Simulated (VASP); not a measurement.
# A VASP study of VCrO4 (optB86b-vdW + U): structure first, properties next, part 4 of 8

How well does optB86b-vdW + U reproduce what experiment finds for VCrO4? The cell is relaxed first, and properties follow on it. The start is a cell from a database of measured crystal structures.

VASP 6.6.1; optB86b-vdW, DFT+U (Cr d 4 eV, V d 5 eV), spin-polarised from a ferromagnetic start; plane waves and PAW (V_sv, Cr_pv, O).

Still holding for the runs below: The magnetic state follows from one typed start and may not be the lowest.

So far, gap on the k-mesh (eV): step 2 (full relaxation (optB86b-vdW + U)) 2.12; step 3 (second relaxation) 2.12. The relaxed cell has a, b, c = 5.646, 8.285, 6.103 Å (conventional setting).

**4. Density, ELF and potential (optB86b-vdW + U)**

A single point on the relaxed cell gives a clean self-consistent state, with density, ELF and potential written out.

Input file INCAR:

```
SYSTEM = VCrO4
PREC = Accurate
ENCUT = 520
EDIFF = 1E-06
NELM = 100
ISMEAR = 0
SIGMA = 0.05
LREAL = .FALSE.
ALGO = Normal
GGA = MK
AGGAC = 0
LUSE_VDW = .TRUE.
PARAM1 = 0.1234
PARAM2 = 1
LASPH = .TRUE.
NBANDS = 73
ISPIN = 2
MAGMOM = 2 2 3 3 0 0 0 0 0 0 0 0
LDAU = .TRUE.
LDAUTYPE = 2
LDAUL = 2 2 -1
LDAUU = 5 4 0
LDAUJ = 0 0 0
LDAUPRINT = 1
LMAXMIX = 4
LORBIT = 11
LWAVE = .FALSE.
LCHARG = .TRUE.
NCORE = 2
ISIF = 2
LELF = .TRUE.
LVHAR = .TRUE.
```

Input file POSCAR:

```
VCrO4
1.0
    2.8230055340     -4.1427358862      0.0000000000
    2.8230055340      4.1427358862      0.0000000000
    0.0000000000      0.0000000000      6.1030386435
V Cr O
2 2 8
Direct
    0.6412579368      0.3587420632      0.2500000000
    0.3587420632      0.6412579368      0.7500000000
    0.0000000000      0.0000000000      0.0000000000
    0.0000000000      0.0000000000      0.5000000000
    0.7612762714      0.2387237286      0.0269905369
    0.2387237286      0.7612762714      0.5269905369
    0.2387237286      0.7612762714      0.9730094631
    0.7612762714      0.2387237286      0.4730094631
    0.7855612089      0.7478143723      0.2500000000
    0.2144387911      0.2521856277      0.7500000000
    0.7478143723      0.7855612089      0.7500000000
    0.2521856277      0.2144387911      0.2500000000
```

Input file KPOINTS:

```
Automatic mesh
0
Gamma
4 4 3
0 0 0
```

PAW data sets: V_sv, Cr_pv and O (PBE family, release 64).

Command:

```console
$ mpirun -np 8 vasp_std
```

The log of the run:

```text
[banner, memory and clock lines left out]
running    8 mpi-ranks, on    1 nodes
 distrk:  each k-point on    8 cores,    1 groups
 distr:  one band on    2 cores,    4 groups

 POSCAR found type information on POSCAR V CrO
 POSCAR found :  3 types and      12 ions
 [... a notice as in an earlier step ...]

 [... a notice as in an earlier step ...]

 LDA part: xc-table for (Slater+PW92), standard interpolation
|                                                                             |
|           W    W    AA    RRRRR   N    N  II  N    N   GGGG   !!!           |
|           W    W   A  A   R    R  NN   N  II  NN   N  G    G  !!!           |
|           W    W  A    A  R    R  N N  N  II  N N  N  G       !!!           |
|           W WW W  AAAAAA  RRRRR   N  N N  II  N  N N  G  GGG   !            |
|           WW  WW  A    A  R   R   N   NN  II  N   NN  G    G                |
|           W    W  A    A  R    R  N    N  II  N    N   GGGG   !!!           |
|                                                                             |
|     The number of bands has been changed from the values supplied in        |
|     The orbitals not found in the WAVECAR file will be initialized with     |
|     random numbers, which is usually adequate. For correlated               |
|     calculations, however, you should redo the groundstate calculation.     |
|     I found NBANDS = 73. Now, NBANDS = 76.                                  |
|                                                                             |

 POSCAR, INCAR and KPOINTS ok, starting setup
 FFT: planning ... GRIDC
 FFT: planning ... GRID_SOFT
 FFT: planning ... GRID
 WAVECAR not read
 entering main loop
       N       E                     dE             d eps       ncg     rms          rms(c)
DAV:   1     0.133376946225E+04    0.13338E+04   -0.52647E+04  4272   0.139E+03
DAV:   2     0.346272044478E+02   -0.12991E+04   -0.12046E+04  4396   0.445E+02
DAV:   3    -0.898001720935E+02   -0.12443E+03   -0.12146E+03  4692   0.152E+02
DAV:   4    -0.925770702050E+02   -0.27769E+01   -0.27650E+01  4800   0.240E+01
DAV:   5    -0.926254649784E+02   -0.48395E-01   -0.48347E-01  5976   0.285E+00    0.713E+01
DAV:   6    -0.723084374894E+02    0.20317E+02   -0.12746E+02  5148   0.796E+01    0.406E+01
DAV:   7    -0.705741576307E+02    0.17343E+01   -0.82976E+01  4820   0.773E+01    0.352E+01
DAV:   8    -0.660830550431E+02    0.44911E+01   -0.99440E+00  4908   0.178E+01    0.203E+01
DAV:   9    -0.638267363703E+02    0.22563E+01   -0.25692E+00  5420   0.144E+01    0.530E+00
DAV:  10    -0.639360747977E+02   -0.10934E+00   -0.59255E-01  4660   0.355E+00    0.333E+00
DAV:  11    -0.638942238558E+02    0.41851E-01   -0.22018E-01  4768   0.221E+00    0.723E-01
DAV:  12    -0.638964156320E+02   -0.21918E-02   -0.17597E-02  4876   0.771E-01    0.381E-01
DAV:  13    -0.638964226458E+02   -0.70138E-05   -0.48562E-03  4624   0.313E-01    0.220E-01
DAV:  14    -0.638973938768E+02   -0.97123E-03   -0.95423E-04  4916   0.138E-01    0.149E-01
DAV:  15    -0.638975904572E+02   -0.19658E-03   -0.13172E-04  4496   0.527E-02    0.790E-02
DAV:  16    -0.638977000924E+02   -0.10964E-03   -0.17144E-04  4768   0.564E-02    0.293E-02
DAV:  17    -0.638977223462E+02   -0.22254E-04   -0.33623E-05  4448   0.255E-02    0.192E-02
DAV:  18    -0.638977261449E+02   -0.37986E-05   -0.76828E-06  4304   0.120E-02    0.115E-02
DAV:  19    -0.638977276698E+02   -0.15249E-05   -0.47061E-06  3464   0.961E-03    0.636E-03
DAV:  20    -0.638977286457E+02   -0.97593E-06   -0.14411E-06  2796   0.487E-03
   1 F= -.63897729E+02 E0= -.63897729E+02  d E =-.858510E-27  mag=     6.0000
```

The job ended after 84 s (8 MPI ranks of AMD EPYC 7R43, shared host; peak memory 2 GiB).

Parts of OUTCAR (step 4):

```text
 Found     14 irreducible k-points:

   k-points           NKPTS =     14   k-points in BZ     NKDIM =     14   number of bands    NBANDS=     76

   NELECT =      98.0000    total number of electrons

atom =   1  type =  1  l = 2

 onsite density matrix

spin component  1

  0.3267 -0.0000 -0.0000 -0.0000  0.0000
 -0.0000  0.4517 -0.0000  0.0000 -0.0000
 -0.0000 -0.0000  0.3032  0.0000 -0.0731
 -0.0000  0.0000  0.0000  0.2513  0.0000
  0.0000 -0.0000 -0.0731  0.0000  0.2952

spin component  2

  0.3000  0.0000 -0.0000 -0.0000 -0.0000
  0.0000  0.4227 -0.0000  0.0000  0.0000
 -0.0000 -0.0000  0.3018  0.0000 -0.0661
 -0.0000  0.0000  0.0000  0.2073 -0.0000
 -0.0000  0.0000 -0.0661 -0.0000  0.2470

 occupancies and eigenvectors

  o =  0.2028  v =  0.0000  0.0000  0.0000  0.0000  0.0000  0.0000  0.0000  0.5555 -0.0000  0.8315      0.0000  0.0000  0.0000  0.0000  0.0000  0.0000  0.0000  0.0000  0.0000  0.0000
  o =  0.2073  v =  0.0000  0.0000  0.0000  0.0000  0.0000  0.0000 -0.0000 -0.0000  1.0000  0.0000      0.0000  0.0000  0.0000  0.0000  0.0000  0.0000  0.0000  0.0000  0.0000  0.0000
  o =  0.2259  v =  0.0000 -0.0000 -0.6875  0.0000 -0.7262  0.0000  0.0000  0.0000  0.0000  0.0000      0.0000  0.0000  0.0000  0.0000  0.0000  0.0000  0.0000  0.0000  0.0000  0.0000
  o =  0.2513  v =  0.0000 -0.0000  0.0000  1.0000  0.0000  0.0000  0.0000  0.0000  0.0000  0.0000      0.0000  0.0000  0.0000  0.0000  0.0000  0.0000  0.0000  0.0000  0.0000  0.0000
  o =  0.3000  v =  0.0000  0.0000  0.0000  0.0000  0.0000  1.0000  0.0000  0.0000  0.0000  0.0000      0.0000  0.0000  0.0000  0.0000  0.0000  0.0000  0.0000  0.0000  0.0000  0.0000
  o =  0.3267  v =  1.0000  0.0000  0.0000  0.0000  0.0000  0.0000  0.0000  0.0000  0.0000  0.0000      0.0000  0.0000  0.0000  0.0000  0.0000  0.0000  0.0000  0.0000  0.0000  0.0000
  o =  0.3459  v =  0.0000  0.0000  0.0000  0.0000  0.0000  0.0000 -0.0000 -0.8315 -0.0000  0.5555      0.0000  0.0000  0.0000  0.0000  0.0000  0.0000  0.0000  0.0000  0.0000  0.0000
  o =  0.3724  v =  0.0000  0.0000 -0.7262 -0.0000  0.6875  0.0000  0.0000  0.0000  0.0000  0.0000      0.0000  0.0000  0.0000  0.0000  0.0000  0.0000  0.0000  0.0000  0.0000  0.0000
  o =  0.4227  v =  0.0000  0.0000  0.0000  0.0000  0.0000  0.0000 -1.0000  0.0000 -0.0000  0.0000      0.0000  0.0000  0.0000  0.0000  0.0000  0.0000  0.0000  0.0000  0.0000  0.0000
  o =  0.4517  v =  0.0000  1.0000  0.0000 -0.0000 -0.0000  0.0000  0.0000  0.0000  0.0000  0.0000      0.0000  0.0000  0.0000  0.0000  0.0000  0.0000  0.0000  0.0000  0.0000  0.0000

atom =   2  type =  1  l = 2

 onsite density matrix

spin component  1

  0.3267 -0.0000 -0.0000 -0.0000 -0.0000
 -0.0000  0.4517 -0.0000  0.0000 -0.0000
 -0.0000 -0.0000  0.3032  0.0000 -0.0731
 -0.0000  0.0000  0.0000  0.2513  0.0000
 -0.0000 -0.0000 -0.0731  0.0000  0.2952

spin component  2

 occupancies and eigenvectors

  o =  0.2028  v =  0.0000  0.0000  0.0000  0.0000  0.0000  0.0000 -0.0000 -0.5555 -0.0000 -0.8315      0.0000  0.0000  0.0000  0.0000  0.0000  0.0000  0.0000  0.0000  0.0000  0.0000
  o =  0.2073  v =  0.0000  0.0000  0.0000  0.0000  0.0000  0.0000  0.0000 -0.0000  1.0000 -0.0000      0.0000  0.0000  0.0000  0.0000  0.0000  0.0000  0.0000  0.0000  0.0000  0.0000
  o =  0.2259  v =  0.0000 -0.0000 -0.6875  0.0000 -0.7262  0.0000  0.0000  0.0000  0.0000  0.0000      0.0000  0.0000  0.0000  0.0000  0.0000  0.0000  0.0000  0.0000  0.0000  0.0000
  o =  0.2513  v =  0.0000 -0.0000  0.0000  1.0000  0.0000  0.0000  0.0000  0.0000  0.0000  0.0000      0.0000  0.0000  0.0000  0.0000  0.0000  0.0000  0.0000  0.0000  0.0000  0.0000
  o =  0.3000  v =  0.0000  0.0000  0.0000  0.0000  0.0000  1.0000  0.0000  0.0000  0.0000  0.0000      0.0000  0.0000  0.0000  0.0000  0.0000  0.0000  0.0000  0.0000  0.0000  0.0000
  o =  0.3267  v =  1.0000  0.0000  0.0000  0.0000  0.0000  0.0000  0.0000  0.0000  0.0000  0.0000      0.0000  0.0000  0.0000  0.0000  0.0000  0.0000  0.0000  0.0000  0.0000  0.0000
  o =  0.3459  v =  0.0000  0.0000  0.0000  0.0000  0.0000  0.0000  0.0000  0.8315  0.0000 -0.5555      0.0000  0.0000  0.0000  0.0000  0.0000  0.0000  0.0000  0.0000  0.0000  0.0000
  o =  0.3724  v =  0.0000  0.0000 -0.7262 -0.0000  0.6875  0.0000  0.0000  0.0000  0.0000  0.0000      0.0000  0.0000  0.0000  0.0000  0.0000  0.0000  0.0000  0.0000  0.0000  0.0000
  o =  0.4227  v =  0.0000  0.0000  0.0000  0.0000  0.0000  0.0000 -1.0000  0.0000  0.0000 -0.0000      0.0000  0.0000  0.0000  0.0000  0.0000  0.0000  0.0000  0.0000  0.0000  0.0000
  o =  0.4517  v =  0.0000  1.0000  0.0000  0.0000 -0.0000  0.0000  0.0000  0.0000  0.0000  0.0000      0.0000  0.0000  0.0000  0.0000  0.0000  0.0000  0.0000  0.0000  0.0000  0.0000

atom =   3  type =  2  l = 2

 onsite density matrix

spin component  1

  0.9313  0.0000  0.0000  0.0889  0.0000
  0.0000  0.9180  0.0677  0.0000  0.1124
  0.0000  0.0677  0.7735  0.0000 -0.2823
  0.0889  0.0000  0.0000  0.2925  0.0000
  0.0000  0.1124 -0.2823  0.0000  0.4943

spin component  2

  0.0486  0.0000  0.0000 -0.0206  0.0000
  0.0000  0.0561 -0.0202  0.0000 -0.0253
  0.0000 -0.0202  0.0857  0.0000  0.0710
 -0.0206  0.0000  0.0000  0.1909  0.0000
  0.0000 -0.0253  0.0710  0.0000  0.1474

 occupancies and eigenvectors

[...]
0.0206  0.0000  0.0000  0.1909  0.0000
  0.0000  0.0253  0.0710  0.0000  0.1474

 occupancies and eigenvectors

  o =  0.0383  v =  0.0000  0.0000  0.0000  0.0000  0.0000  0.0000 -0.2603  0.8356  0.0000 -0.4838      0.0000  0.0000  0.0000  0.0000  0.0000  0.0000  0.0000  0.0000  0.0000  0.0000
  o =  0.0457  v =  0.0000  0.0000  0.0000  0.0000  0.0000 -0.9901  0.0000  0.0000  0.1406  0.0000      0.0000  0.0000  0.0000  0.0000  0.0000  0.0000  0.0000  0.0000  0.0000  0.0000
  o =  0.0498  v =  0.0000  0.0000  0.0000  0.0000  0.0000  0.0000 -0.9409 -0.1070  0.0000  0.3214      0.0000  0.0000  0.0000  0.0000  0.0000  0.0000  0.0000  0.0000  0.0000  0.0000
  o =  0.1938  v =  0.0000  0.0000  0.0000  0.0000  0.0000 -0.1406  0.0000  0.0000 -0.9901  0.0000      0.0000  0.0000  0.0000  0.0000  0.0000  0.0000  0.0000  0.0000  0.0000  0.0000
  o =  0.2012  v =  0.0000  0.0000  0.0000  0.0000  0.0000  0.0000 -0.2168 -0.5388  0.0000 -0.8141      0.0000  0.0000  0.0000  0.0000  0.0000  0.0000  0.0000  0.0000  0.0000  0.0000
  o =  0.2804  v = -0.1353  0.0000  0.0000 -0.9908  0.0000  0.0000  0.0000  0.0000  0.0000  0.0000      0.0000  0.0000  0.0000  0.0000  0.0000  0.0000  0.0000  0.0000  0.0000  0.0000
  o =  0.2916  v =  0.0000 -0.2050 -0.5159  0.0000 -0.8318  0.0000  0.0000  0.0000  0.0000  0.0000      0.0000  0.0000  0.0000  0.0000  0.0000  0.0000  0.0000  0.0000  0.0000  0.0000
  o =  0.9434  v = -0.9908  0.0000  0.0000  0.1353  0.0000  0.0000  0.0000  0.0000  0.0000  0.0000      0.0000  0.0000  0.0000  0.0000  0.0000  0.0000  0.0000  0.0000  0.0000  0.0000
  o =  0.9448  v =  0.0000 -0.8983  0.4366  0.0000 -0.0494  0.0000  0.0000  0.0000  0.0000  0.0000      0.0000  0.0000  0.0000  0.0000  0.0000  0.0000  0.0000  0.0000  0.0000  0.0000
  o =  0.9496  v =  0.0000 -0.3887 -0.7370  0.0000  0.5529  0.0000  0.0000  0.0000  0.0000  0.0000      0.0000  0.0000  0.0000  0.0000  0.0000  0.0000  0.0000  0.0000  0.0000  0.0000

 E-fermi :   3.0421

 spin component 1
 k-point     1 :       0.0000    0.0000    0.0000
  band No.  band energies     occupation
    ...
     48       1.4991      1.00000
     49       1.5177      1.00000
     50       1.6567      1.00000
     51       1.8459      1.00000
     52       2.4288      1.00000
     53       4.7956      0.00000
     54       5.2500      0.00000
     55       5.4661      0.00000
     56       5.6561      0.00000
     57       6.0965      0.00000
    ...

 k-point     2 :       0.2500    0.0000    0.0000
  band No.  band energies     occupation
    ...
     48       1.5405      1.00000
     49       1.7272      1.00000
     50       1.7537      1.00000
     51       2.1687      1.00000
     52       2.3438      1.00000
     53       4.8792      0.00000
     54       5.4304      0.00000
     55       5.6123      0.00000
     56       5.7463      0.00000
     57       5.8405      0.00000
    ...

 k-point     3 :       0.5000    0.0000    0.0000
  band No.  band energies     occupation
    ...
     48       1.5964      1.00000
     49       1.7408      1.00000
     50       1.7492      1.00000
     51       2.0498      1.00000
     52       2.6024      1.00000
     53       4.9486      0.00000
     54       5.5856      0.00000
     55       5.9069      0.00000
     56       5.9475      0.00000
     57       5.9796      0.00000
    ...

 k-point     4 :       0.2500    0.2500    0.0000
  band No.  band energies     occupation
    ...
     48       1.5911      1.00000
     49       1.5947      1.00000
     50       1.8984      1.00000
     51       2.0063      1.00000
     52       2.5927      1.00000
     53       4.9585      0.00000
     54       5.5151      0.00000
     55       5.7583      0.00000
     56       5.9815      0.00000
     57       6.0200      0.00000
    ...

Total vdW correction in eV:     18.8363092

  Total        0.0133564      0.0958609      0.1040632      0.0000000      0.0000000      0.0000000
  in kB        0.1499079      1.0759127      1.1679729      0.0000000      0.0000000      0.0000000
  external PRESSURE =       0.7979312 kB  Pullay stress =       0.0000000 kB

 POSITION                                       TOTAL-FORCE (eV/Angst)
 -----------------------------------------------------------------------------------
      2.82301     -1.17039      1.52576         0.000000      0.008845     -0.000000
      2.82301      1.17039      4.57728         0.000000     -0.008845      0.000000
      0.00000      0.00000      0.00000         0.000000      0.000000      0.000000
      0.00000      0.00000      3.05152         0.000000      0.000000      0.000000
      2.82301     -2.16480      0.16472         0.000000     -0.002452      0.000244
      2.82301      2.16480      3.21624         0.000000      0.002452      0.000244
      2.82301      2.16480      5.93831         0.000000      0.002452     -0.000244
      2.82301     -2.16480      2.88680         0.000000     -0.002452     -0.000244
      4.32873     -0.15638      1.52576        -0.004943      0.007634      0.000000
      1.31728      0.15638      4.57728         0.004943     -0.007634     -0.000000
      4.32873      0.15638      4.57728        -0.004943     -0.007634     -0.000000
      1.31728     -0.15638      1.52576         0.004943      0.007634      0.000000
 -----------------------------------------------------------------------------------
    total drift:                                0.000000      0.000000     -0.000000

  FREE ENERGIE OF THE ION-ELECTRON SYSTEM (eV)
  ---------------------------------------------------
  free  energy   TOTEN  =       -63.8977286457 eV

  energy  without entropy=      -63.8977286457  energy(sigma->0) =      -63.89772865

Total vdW correction in eV:     18.8363105

 magnetization (x)
# of ion       s       p       d       tot
------------------------------------------
    1        0.004   0.002   0.149   0.154
    2        0.004   0.002   0.149   0.154
    3        0.015   0.024   2.875   2.915
    4        0.015   0.024   2.875   2.915
    5       -0.002  -0.044   0.000  -0.046
    6       -0.002  -0.044   0.000  -0.046
    7       -0.002  -0.044   0.000  -0.046
    8       -0.002  -0.044   0.000  -0.046
    9       -0.003  -0.032   0.000  -0.035
   10       -0.003  -0.032   0.000  -0.035
   11       -0.003  -0.032   0.000  -0.035
   12       -0.003  -0.032   0.000  -0.035
--------------------------------------------------
tot          0.019  -0.253   6.049   5.815

[... 10 parts as in an earlier step ...]

[... 8 further parts left out ...]
```

With spin, VASP writes an ELF for each channel.

This step gave:

```yaml
scf_cycles: 20
bands: 76
fermi_energy: 3.042 eV
pressure: 0.07979 GPa
```

Valence electrons inside each PAW sphere by angular momentum. Sphere charges, by row:

```tsv
atom	s (e)	p (e)	d (e)	tot (e)
V1	2.394	6.412	3.061	11.87
V2	2.394	6.412	3.061	11.87
Cr3	0.277	6.32	3.911	10.51
Cr4	0.277	6.32	3.911	10.51
O5	1.582	3.431	0	5.013
O6	1.582	3.431	0	5.013
O7	1.582	3.431	0	5.013
O8	1.582	3.431	0	5.013
O9	1.559	3.484	0	5.043
O10	1.559	3.484	0	5.043
O11	1.559	3.484	0	5.043
O12	1.559	3.484	0	5.043
```

Spin density in the bc plane of the conventional cell at fractional x = 0.000, with atoms of V and Cr and O within 0.2 Å of it.

Values in e/Å³, 9 rows by 16 columns, each cell a mean:
```
 1.8  0.4  0.0  0.0  0.0  0.0  0.0  0.0  0.0  0.0  0.0  0.0 -0.1  0.0  0.1  1.4
 0.1  0.0  0.0  0.0  0.0  0.0  0.0  0.0  0.0  0.0  0.1  0.0  0.0  0.0  0.0  0.1
 0.0  0.0  0.0  0.0  0.0  0.0  0.0  0.0  0.0  0.1  0.1  0.0  0.0  0.0  0.0  0.0
 1.1  0.3  0.0  0.0  0.0  0.0  0.0  0.0  0.0  0.0  0.0  0.0  0.0  0.0  0.1  0.9
 2.8  0.3  0.0 -0.1  0.0  0.0  0.0  0.0  0.0  0.0  0.0  0.0 -0.1  0.0  0.1  2.0
 0.6  0.2  0.0  0.0  0.0  0.0  0.0  0.0  0.0  0.0  0.0  0.0  0.0  0.0  0.1  0.5
 0.0  0.0  0.0  0.0  0.0  0.1  0.1  0.0  0.0  0.0  0.0  0.0  0.0  0.0  0.0  0.0
 0.3  0.1  0.0  0.0  0.0  0.0  0.0  0.0  0.0  0.0  0.0  0.0  0.0  0.0  0.1  0.2
 2.4  0.3  0.0 -0.1  0.0  0.0  0.0  0.0  0.0  0.0  0.0  0.0  0.0  0.0  0.1  1.8
```
Columns run along b (8.3 Å), rows up along c (6.1 Å), edges of the conventional cell, whose origin can differ from the input's. Atoms in or near the plane, at fractional coordinates: V at (0.36, 0.25), V at (0.64, 0.75), Cr at (0.00, 0.00), Cr at (0.00, 0.50), O at (0.24, 0.03), O at (0.76, 0.53), O at (0.76, 0.97), O at (0.24, 0.47).

Electrostatic potential energy in the bc plane of the conventional cell at fractional x = 0.000, with atoms of V and Cr and O within 0.2 Å of it. With pseudopotentials it is smooth inside the atoms' cores, unlike the true potential.

Ten even steps from '0' (-60 eV) to '9' (7 eV), each cell a mean:
```
02686358999999883116741
35899999999987665358864
78999999999974114789988
99999999999861001699999
89999999999862002799998
67899999999985335689986
24788789999988774127852
01584127999999983116730
02683116889999997348741
35887346568999999999864
78999852126899999999988
99999830004899999999999
89999840014899999999998
67898764347899999999986
24785126788999999789852
01583116999999995127730
```
Columns run along b (8.3 Å; values clipped at the 3rd and 97th percentile), rows up along c (6.1 Å), edges of the conventional cell, whose origin can differ from the input's. Atoms in or near the plane, at fractional coordinates: V at (0.36, 0.25), V at (0.64, 0.75), Cr at (0.00, 0.00), Cr at (0.00, 0.50), O at (0.24, 0.03), O at (0.76, 0.53), O at (0.76, 0.97), O at (0.24, 0.47).

(Continued in part 5 of 8.)

[Lines on the potential files, build, host, timing and source positions are cut from VASP's logs without a mark.]

[Logs are printed without paths, hosts, clocks, repeated set-up lines and the standing remarks that a program may print on its own settings, such as how far it seeks lower states.]

[Hosts, paths, dates, database ids (printed as entryN), source tags and the programs' standing remarks are cut or masked in the printed files.]

[A measured line is paired with the nearest computed mode of its activity, which favours agreement.]

[In band tables of VASP the shares of atoms and orbitals are scaled to a sum of 1 inside the atoms' spheres.]
